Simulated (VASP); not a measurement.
Input:

```xyz
4
Lattice="1.7188 0.9924 6.1606 -1.7188 0.9924 6.1606 0.0000 -1.9848 6.1606" Properties=species:S:1:pos:R:3 pbc="T T T"
K      0.0000     0.0000    18.4818
Y      0.0000     0.0000     9.2409
O      0.0000     0.0000     4.2259
O      0.0000     0.0000    14.2558
```

Calculation: PBEsol GGA, VASP's PBE PAW potentials (set 64) (plane waves; VASP 6.6.1). Settings: 520 eV cut-off, Gaussian smearing of 0.050 eV, potentials K_sv Y_sv O.

Predict the band gap (along the path) with the smallest direct gap where there is one.

```yaml
band gap (along the path): 3.97 eV
smallest direct gap (along the path): 4.21 eV
```

Only differences to runs with the same potentials and settings are physical.

The structure comes from a computed database's KYO2 entry (R-3m); how it stands against other phases isn't given here. It was relaxed first.
